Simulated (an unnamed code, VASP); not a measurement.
# Cross-check of HfN (HfN strained to the junction's net) between VASP and the unnamed code

One calculation is typed for both programs; each brings its own data sets. How far apart do they land? The cell is generated by rule, not measured, and may not be a known phase. The structure shown is the end of the unnamed-code relaxation below.

Calculated with the unnamed code; plane waves, with VASP 6.6.1 beside it; PBE with D3(BJ).

## (1) The structure

It takes space group R-3m (No. 166, trigonal). The conventional cell has a = 3.203 Å, b = 3.203 Å, c = 7.804 Å, α = 90.00°, β = 90.00°, γ = 120.00°. Hf has 6 N at 2.26 Å nearest. N has 6 Hf at 2.26 Å nearest. Farther neighbours and most contacts between anions are not listed.

## (2) the unnamed code: relaxation, PBE with D3(BJ)

The unnamed code runs on its default PAW (the set named soft_2) files.

This run makes the geometry at which the two programs are then compared.

Contents of input.yaml:

```yaml
crystal:
  lattice:
    - [3.203, 0.0, 0.0]
    - [-1.6015, 2.7738793683, 0.0]
    - [0.0, 0.0, 7.8465223168]
  atoms:
    - { symbol: Hf, position: [0.0, 0.0, 0.0] }
    - { symbol: "N", position: [0.3333333333, 0.6666666667, 0.1666666667] }
    - { symbol: Hf, position: [0.6666666667, 0.3333333333, 0.3333333333] }
    - { symbol: "N", position: [0.0, 0.0, 0.5] }
    - { symbol: Hf, position: [0.3333333333, 0.6666666667, 0.6666666667] }
    - { symbol: "N", position: [0.6666666667, 0.3333333333, 0.8333333333] }
kpoints:
  mp_grid: { grid: [12, 12, 4] }
scf:
  occupations: { method: fermi_dirac, width: 0.1 }
  max_iter: 150
hamiltonian:
  xc: pbe
  dispersion: d3bj
relax:
  f_tol: 0.01
  max_steps: 40
  cell: { fix: [a, b, angles] }
```

Run with:

```
> dft run input.yaml --threads 4 --pin off --max-ram 16384MiB --backend cpu --events-out ev --progress --plain --runs-dir out
```

Numbers of over 12 decimals in the logs are rounded to 6 here.

What it wrote:

```text
Engine: dft, aarch64-unknown-linux-gnu
Pseudopotentials: kind: paw
Pseudopotential: Hf, paw, valence charge 26, recommended cutoff 420 eV (normal), Hf.paw
Pseudopotential: N, paw, valence charge 5, recommended cutoff 420 eV (normal), N.paw
Functional definition: PBE
  parameter kappa = 0.804
  parameter beta = 0.066725
  exchange = pbe_x(kappa = kappa, mu = beta*pi^2/3)
  correlation = pbe_c(beta = beta)
Crystal: 6 atoms, lattice volume = 69.714 Å³
Basis set: ecut = 420 eV, 1359 PW (Γ), exchange–correlation on 48×48×108 points (8 copies of the dense FFT grid, shifted against one another)
Bands: 56, of which v1, the nominal top of the filled ones, is band 47 counted from 1 (46 counted from 0)
Symmetry: 36 space group operations
Space group: R-3m (ITA 166), of the structure as read, at distance tolerance 4.1e-5 Å
k-points: 69 of 576
Non-local potential: Hf, projectors of the file, l = 0: 3, l = 1: 2, l = 2: 2, l = 3: 3
Non-local potential: N, projectors of the file, l = 0: 2, l = 1: 2, l = 2: 1
PAW form: soft (Blöchl's): semilocal exchange-correlation on the pseudo side does not see the compensation charge
PAW one-centre angular grid: Hf, 590 points (default); XC on 64 Gauss nodes
PAW one-centre angular grid: N, 110 points (default); XC on 64 Gauss nodes
Initial density: superposition of atomic densities (neutral atoms: chi_scale 0, normalization atom), corrected by the library's trained network
Initial wavefunctions: pseudopotential atomic-orbital guess
Functional: x = pbe(κ = 0.804, μ = 0.219515), c = pbe(β = 0.066725)
SCF iter   1: F=—  HF=-48328.396175 eV  |F-HF|=—  |Δ(HF+E_count)|=         —  Δρ=5.60e-3  dr2=2.67e-2  ethr=1.77e-3  ⟨swp⟩=5.0  Hψ=11529  notcnv=0  defer=2
preconditioner: auto → Kerker (q_TF=auto, 2.863 Å⁻¹)  [metal: Δε(μ)=0.061 eV  Ē_g=18.093 eV  σ=0.100 eV  W_gap=0.15  n_scr=36 (ndim 8)  ℏωp=41.5 eV  f_vac=0.000  D(μ)=1.77/eV (n_scr^D=4)]
SCF iter   2: F=—  HF=-48328.389709 eV  |F-HF|=—  |Δ(HF+E_count)|=   6.47e-3  Δρ=1.36e-3  dr2=1.26e-3  ethr=2.87e-5  ⟨swp⟩=2.0  Hψ=6730  notcnv=0  defer=4
SCF iter   3: F=—  HF=-48328.389306 eV  |F-HF|=—  |Δ(HF+E_count)|=   4.04e-4  Δρ=7.57e-4  dr2=2.67e-4  ethr=1.35e-6  ⟨swp⟩=2.0  Hψ=6007  notcnv=0  defer=4
SCF iter   4: F=—  HF=-48328.389265 eV  |F-HF|=—  |Δ(HF+E_count)|=   4.02e-5  Δρ=3.44e-4  dr2=3.47e-5  ethr=2.87e-7  ⟨swp⟩=2.0  Hψ=6993  notcnv=0  defer=4
SCF iter   5: F=—  HF=-48328.389278 eV  |F-HF|=—  |Δ(HF+E_count)|=   1.24e-5  Δρ=7.11e-5  dr2=1.51e-6  ethr=3.74e-8  ⟨swp⟩=2.7  Hψ=6398  notcnv=0  defer=4
SCF iter   6: F=—  HF=-48328.389277 eV  |F-HF|=—  |Δ(HF+E_count)|=   5.12e-7  Δρ=1.27e-5  dr2=7.34e-8  ethr=1.08e-10  ⟨swp⟩=4.8  Hψ=19945  notcnv=0
SCF iter   7: F=-48328.389277 eV  HF=-48328.389277 eV  |F-HF|=3.88e-9  |Δ(HF+E_count)|=   4.18e-9  Δρ=3.21e-6  dr2=5.45e-9  ethr=7.89e-11  ⟨swp⟩=4.7  Hψ=14345  notcnv=0
SCF 1 converged in 7 iterations: F = -48328.389277 eV  dr2 = 5.45e-9
  greatest PAW one-centre occupation: 0.998 electrons in one spin orbital (limit 2), on the Hf atom at site 4 (counted from 0), in its partial waves of l = 0
relax step   1: F+E_penalty+E_count = -48328.38927728 eV  Δ(F+E_penalty+E_count) = +0.000e0 eV  max|allowed force component| = 3.729e-27 eV/Å  Δτ_max = 0.0000 Å  P = -2.294 GPa  Ω = 69.714 Å³  fix = [a, b, alpha, beta, gamma]  reactions: a -2.271, b -2.271 GPa  (7 SCF iters, dr2 threshold 1.00e-7 eV, accepted)
[...]
relax step   3: F+E_penalty+E_count = -48328.39315179 eV  Δ(F+E_penalty+E_count) = -9.919e-4 eV  max|allowed force component| = 3.882e-27 eV/Å  Δτ_max = 0.0000 Å  P = -0.848 GPa  Ω = 69.345 Å³  energy of the carried Pulay correction = +1.134e-3 eV  fix = [a, b, alpha, beta, gamma]  reactions: a -1.258, b -1.258 GPa  (5 SCF iters, dr2 threshold 6.00e-7 eV, accepted)
[...]
relax step   4: F+E_penalty+E_count = -48328.39217268 eV  Δ(F+E_penalty+E_count) = +9.791e-4 eV  max|allowed force component| = 2.183e-28 eV/Å  Δτ_max = 0.0000 Å  P = -0.867 GPa  Ω = 69.345 Å³  fix = [a, b, alpha, beta, gamma]  reactions: a -1.268, b -1.268 GPa  stress off target by 6.51e-2 GPa on what of the cell is left free  SCF on the basis re-selected at this cell (its energy is not comparable with the rows above)  (7 SCF iters)
[...]
relax step   5: F+E_penalty+E_count = -48328.39220615 eV  Δ(F+E_penalty+E_count) = -3.347e-5 eV  max|allowed force component| = 4.649e-28 eV/Å  Δτ_max = 0.0000 Å  P = -0.827 GPa  Ω = 69.335 Å³  energy of the carried Pulay correction = +3.138e-5 eV  fix = [a, b, alpha, beta, gamma]  reactions: a -1.240, b -1.240 GPa  (4 SCF iters, dr2 threshold 1.06e-8 eV, accepted)
[...]
relax step   6: F+E_penalty+E_count = -48328.39217019 eV  Δ(F+E_penalty+E_count) = +3.596e-5 eV  max|allowed force component| = 8.314e-29 eV/Å  Δτ_max = 0.0000 Å  P = -0.827 GPa  Ω = 69.335 Å³  fix = [a, b, alpha, beta, gamma]  reactions: a -1.240, b -1.240 GPa  stress off target by 1.68e-3 GPa on what of the cell is left free  SCF on the basis re-selected at this cell (its energy is not comparable with the rows above)  (4 SCF iters)
basis re-selected at this cell: Δ(F+E_penalty+E_count) = +3.596e-5 eV, ΔP = -0.000 GPa vs the last step (what re-selecting the basis moved, of the pressure what is left beyond the Pulay correction that the steps carried, after the strain that the cell walked since its last selection, with what the two solves' SCF thresholds leave and, on support functions, any second-order correction that the steps lacked; it is no m [...]
SCF converged after 4 iterations
Free energy (F): -48328.392170 eV
Harris-Foulkes:  -48328.392170 eV  (|F-HF|=1.46e-11)
Internal energy: -48328.334913 eV  (E = F + TS)
E sigma→0 (E₀):  -48328.363542 eV
Entropy (-TS):   -0.057257 eV (-9.543 meV/atom)
Fermi energy:    23.834618 eV
--- Per-component energies (eV) ---
  E_band       = 541.109566
  E_kinetic    = 1671.411742
  E_local      = -14179.166369  (includes V_loc(G=0)·N_el)
  E_nonlocal   = -3595.267046
  E_hartree    = 6733.020379
  E_xc         = -1085.361730
  E_vxc        = -1035.121473  (∫ρ·V_xc dr)
  E_paw        = -21164.317482  (= ΣΔE_a)
  E_vpaw       = 4213.211799  (= ΣTr[D̂ρ^β])
  E_aug_tail   = 0.000288  (compensation charges beyond the density's cutoff)
  E_ewald      = -16706.342673
  E_disp       = -2.312021  (pairwise vdW)
  E_smearing   = -0.057257  (= −TS)
  E_closure    = 0.000000  (closes the sum)
  Σ components = -48328.392170   (vs F -48328.392170, Δ=0.00e0)
--- Forces (eV/Å), atoms counted from 1 ---
  atom   1  Hf     0.00000000    -0.00000000     0.00000000
  atom   2  N      0.00000000     0.00000000     0.00000000
  atom   3  Hf    -0.00000000    -0.00000000    -0.00000000
  atom   4  N      0.00000000     0.00000000     0.00000000
  atom   5  Hf     0.00000000     0.00000000     0.00000000
  atom   6  N     -0.00000000    -0.00000000    -0.00000000
  max |Σ_I F_I| component: 2.17e-28 eV/Å
--- Stress (GPa, compression-positive) ---
       -1.239891       0.000000       0.000000
        0.000000      -1.239891      -0.000000
        0.000000      -0.000000      -0.001680
  P = ⅓ Tr σ = -0.8272 GPa (-8.272 kbar)
--- Relaxed structure (4 steps of the walk, 4 accepted, 2 SCFs on fresh bases) ---
  F+E_penalty+E_count = -48328.39217019 eV   max|allowed force component| = 8.314e-29 eV/Å   (the final SCF, on the basis selected at the relaxed cell)
  cell:  # Å, volume = 69.3346 Å³
    - [3.203000, 0, 0]
    - [-1.601500, 2.773879, 0]
    - [0, 0, 7.803793]
  atoms:
    - { symbol: Hf, position: [0, 0, 0] }
    - { symbol: N, position: [0.333333, 0.666667, 0.166667] }
    - { symbol: Hf, position: [0.666667, 0.333333, 0.333333] }
    - { symbol: N, position: [0, 0, 0.5] }
    - { symbol: Hf, position: [0.333333, 0.666667, 0.666667] }
    - { symbol: N, position: [0.666667, 0.333333, 0.833333] }
```

Elapsed: 21 s, on 4 threads of Arm Neoverse V2, shared host; peak memory 0.54 GiB.

## (3) VASP: single point, PBE with D3(BJ)

The same cell, functional, mesh and smearing now go to VASP, with its own data sets.

Lines of VASP's logs that name or quote its potential files are left out.

Contents of INCAR:

```
SYSTEM = HfN
PREC = Accurate
ENCUT = 600
EDIFF = 1E-06
NELM = 120
ISMEAR = -1
SIGMA = 0.1
LREAL = .FALSE.
ALGO = Normal
GGA = PE
IVDW = 12
NBANDS = 28
LASPH = .TRUE.
LORBIT = 11
LWAVE = .FALSE.
LCHARG = .FALSE.
ISIF = 2
GGA_COMPAT = .FALSE.
KPAR = 2
```

Contents of POSCAR:

```
HfN
1.0
    3.2030000000      0.0000000000      0.0000000000
   -1.6015000000      2.7738793683      0.0000000000
    0.0000000000      0.0000000000      7.8037927590
Hf N
3 3
Direct
    0.0000000000      0.0000000000      0.0000000000
    0.6666666667      0.3333333333      0.3333333333
    0.3333333333      0.6666666667      0.6666666667
    0.3333333333      0.6666666667      0.1666666667
    0.0000000000      0.0000000000      0.5000000000
    0.6666666667      0.3333333333      0.8333333333
```

Contents of KPOINTS:

```
Automatic mesh
0
Gamma
12 12 4
0 0 0
```

Potentials, in the order of the species: Hf_pv and N (PBE family, release 64).

Run with:

```
> mpirun -np 2 vasp_std
```

What it wrote:

```text
[banner, memory and clock lines left out]
running    2 mpi-ranks, on    1 nodes
 distrk:  each k-point on    1 cores,    2 groups
 distr:  one band on    1 cores,    1 groups

 POSCAR found type information on POSCAR HfN
 POSCAR found :  2 types and       6 ions
 LDA part: xc-table for (Slater+PW92), standard interpolation
 POSCAR, INCAR and KPOINTS ok, starting setup
 FFT: planning ... GRIDC
 FFT: planning ... GRID_SOFT
 FFT: planning ... GRID
 WAVECAR not read
 entering main loop
       N       E                     dE             d eps       ncg     rms          rms(c)
DAV:   1     0.241045797226E+03    0.24105E+03   -0.27143E+04  3864   0.177E+03
DAV:   2    -0.595553463085E+02   -0.30060E+03   -0.29287E+03  4864   0.419E+02
DAV:   3    -0.741075091644E+02   -0.14552E+02   -0.14324E+02  4856   0.803E+01
DAV:   4    -0.743182253600E+02   -0.21072E+00   -0.20877E+00  5080   0.955E+00
DAV:   5    -0.743206076250E+02   -0.23823E-02   -0.23682E-02  4928   0.808E-01    0.845E+01
DAV:   6    -0.654772982183E+02    0.88433E+01   -0.53694E+01  4512   0.344E+01    0.691E+01
DAV:   7    -0.653606825521E+02    0.11662E+00   -0.40431E+00  4432   0.115E+01    0.275E+01
DAV:   8    -0.653177020882E+02    0.42980E-01   -0.22391E-01  4896   0.282E+00    0.398E+00
DAV:   9    -0.653084388971E+02    0.92632E-02   -0.67404E-02  4524   0.141E+00    0.351E+00
DAV:  10    -0.653066419618E+02    0.17969E-02   -0.11766E-02  4608   0.612E-01    0.404E-01
DAV:  11    -0.653066305748E+02    0.11387E-04   -0.69503E-04  4720   0.168E-01    0.223E-01
DAV:  12    -0.653066214372E+02    0.91376E-05   -0.51452E-05  4924   0.400E-02    0.851E-02
DAV:  13    -0.653066226915E+02   -0.12542E-05   -0.20215E-06  3860   0.972E-03    0.799E-03
DAV:  14    -0.653066227340E+02   -0.42457E-07   -0.56079E-08  2732   0.188E-03
   1 F= -.67617902E+02 E0= -.67589200E+02  d E =-.574038E-01
```

Parts of OUTCAR (step 3):

```text
ion  position               nearest neighbor table
   1  0.000  0.000  0.000-   4 2.26   6 2.26   4 2.26   6 2.26   6 2.26   4 2.26   2 3.19   3 3.19
                             3 3.19   2 3.19   3 3.19   2 3.19
   2  0.667  0.333  0.333-   4 2.26   4 2.26   5 2.26   4 2.26   5 2.26   5 2.26   1 3.19   1 3.19
                             1 3.19   3 3.19   3 3.19   3 3.19
   3  0.333  0.667  0.667-   6 2.26   6 2.26   5 2.26   6 2.26   5 2.26   5 2.26   1 3.19   1 3.19
                             1 3.19   2 3.19   2 3.19   2 3.19
   4  0.333  0.667  0.167-   2 2.26   2 2.26   1 2.26   2 2.26   1 2.26   1 2.26
   5  0.000  0.000  0.500-   2 2.26   3 2.26   3 2.26   2 2.26   2 2.26   3 2.26
   6  0.667  0.333  0.833-   3 2.26   3 2.26   1 2.26   3 2.26   1 2.26   1 2.26

  LATTYP: Found a hexagonal cell.
 ALAT       =     3.2030000000
 C/A-ratio  =     2.4364011111

 Subroutine GETGRP returns: Found 12 space group operations
 (whereof 12 operations were pure point group operations)

The static configuration has the point symmetry D_3d.

 Found     69 irreducible k-points:

   k-points           NKPTS =     69   k-points in BZ     NKDIM =     69   number of bands    NBANDS=     28

   dimension x,y,z NGX =    28 NGY =   28 NGZ =   64
   dimension x,y,z NGXF=    56 NGYF=   56 NGZF=  128

   ENCUT  =  600.0 eV  44.10 Ry    6.64 a.u.   6.40  6.40 15.59*2*pi/ulx,y,z

   NELECT =      45.0000    total number of electrons

 k-points in reciprocal lattice and weights: Automatic mesh
   0.00000000  0.00000000  0.00000000       0.002
   0.08333333  0.00000000  0.00000000       0.010
   0.16666667  0.00000000  0.00000000       0.010
   0.25000000  0.00000000  0.00000000       0.010
   0.33333333  0.00000000  0.00000000       0.010
   0.41666667  0.00000000  0.00000000       0.010
   0.50000000  0.00000000  0.00000000       0.005
   0.08333333  0.08333333  0.00000000       0.010
   0.16666667  0.08333333  0.00000000       0.021
[...]
0.33333333  0.25000000  0.50000000       0.021
   0.33333333  0.33333333  0.50000000       0.003

 average (electrostatic) potential at core
       1 -34.7308       2 -34.7308       3 -34.7308       4 -61.5860       5 -61.5860
       6 -61.5860

 E-fermi :   8.3572

 k-point     1 :       0.0000    0.0000    0.0000
  band No.  band energies     occupation
    ...
     20       5.3271      2.00000
     21       5.3559      2.00000
     22       7.9911      1.94988
     23       7.9911      1.94988
     24       8.0735      1.88931
     25       9.6808      0.00000
     26       9.6808      0.00000
     27      10.1379      0.00000
     28      10.3279      0.00000

 k-point     2 :       0.0833    0.0000    0.0000
  band No.  band energies     occupation
    ...
     20       5.0246      2.00000
     21       5.0490      2.00000
     22       7.9955      1.94769
     23       8.3076      1.24330
     24       8.3471      1.05036
     25       8.9367      0.00607
     26       9.4755      0.00003
     27      10.3162      0.00000
     28      10.4680      0.00000

 k-point     3 :       0.1667    0.0000    0.0000
  band No.  band energies     occupation
    ...
     19       3.3417      2.00000
     20       4.3126      2.00000
     21       4.4674      2.00000
     22       7.7860      1.99341
     23       7.9645      1.96138
     24       8.9923      0.00348
     25       9.0580      0.00181
     26       9.6476      0.00000
     27      10.2403      0.00000
     28      11.2227      0.00000

 Edisp (eV)   -2.31128

  Total      -1.61392    -1.61392    -1.07212     0.00000     0.00000     0.00000
  in kB     -37.29425   -37.29425   -24.77443     0.00000     0.00000     0.00000
  external pressure =      -33.12 kB  Pullay stress =        0.00 kB

  energy-cutoff  :      600.00
  volume of cell :       69.33
      direct lattice vectors                 reciprocal lattice vectors
     3.203000000  0.000000000  0.000000000     0.312207306  0.180252972  0.000000000
    -1.601500000  2.773879368  0.000000000     0.000000000  0.360505944  0.000000000
     0.000000000  0.000000000  7.803792759     0.000000000  0.000000000  0.128142819

 POSITION                                       TOTAL-FORCE (eV/Angst)
 -----------------------------------------------------------------------------------
      0.00000      0.00000      0.00000        -0.000000     -0.000000     -0.000000
      1.60150      0.92463      2.60126        -0.000000      0.000000     -0.000000
     -0.00000      1.84925      5.20253        -0.000000     -0.000000     -0.000000
     -0.00000      1.84925      1.30063         0.000000     -0.000000     -0.000000
      0.00000      0.00000      3.90190         0.000000     -0.000000     -0.000000
      1.60150      0.92463      6.50316        -0.000000      0.000000      0.000000
 -----------------------------------------------------------------------------------
    total drift:                               -0.000000      0.000000      0.000000

  FREE ENERGIE OF THE ION-ELECTRON SYSTEM (eV)
  ---------------------------------------------------
  free  energy   TOTEN  =       -67.6179018703 eV

  energy  without entropy=      -67.5604981105  energy(sigma->0) =      -67.58919999

 total charge
# of ion       s       p       d       tot
------------------------------------------
    1        0.290   6.568   1.758   8.616
    2        0.290   6.568   1.758   8.616
    3        0.290   6.568   1.758   8.616
    4        1.231   2.502   0.000   3.733
    5        1.231   2.502   0.000   3.733
    6        1.231   2.502   0.000   3.733
--------------------------------------------------
tot          4.564  27.209   5.273  37.046

[... 3 further parts left out ...]
```

This run has no spin polarisation. Its electron count is odd, so without a moment it is a metal by construction.

## (4) Side by side

Known differences besides the potentials themselves: the data sets hold 93 valence electrons in the unnamed code (on its default PAW (the set named soft_2) files) and 45 in VASP; the cutoff is 420 eV in the unnamed code and 600 eV in VASP; the unnamed code's pressure holds a Pulay correction, VASP's none. Total energies have different zeros and are not compared.

The two programs side by side:

```tsv
quantity	unnamed code	VASP	difference
pressure (GPa)	-0.83	-3.31	+2.48
```

## (5) Results

| Item | Value |
| --- | --- |
| difference in pressure (single point, PBE with D3(BJ)) | 2.5 GPa |

The difference in pressure is 2.5 GPa (single point, PBE with D3(BJ)), beyond the 1 GPa picked in this series as the mark of a large difference. The data sets hold unlike numbers of valence electrons (93 in the unnamed code and 45 in VASP), so part of the differences may come from the potentials. What causes the difference of the single point, PBE with D3(BJ) pair stays open here. How closely two codes agree says nothing of how well the functional describes the real material.

[Lines on the potential files, build, host, timing and source positions are cut from VASP's logs without a mark.]

[Logs are printed without paths, hosts, clocks, repeated set-up lines and the standing remarks that a program may print on its own settings, such as how far it seeks lower states.]

[Hosts, paths, dates, database ids (printed as entryN), source tags and the programs' standing remarks are cut or masked in the printed files.]

[VASP runs that did not converge can be left out without a line of their own.]
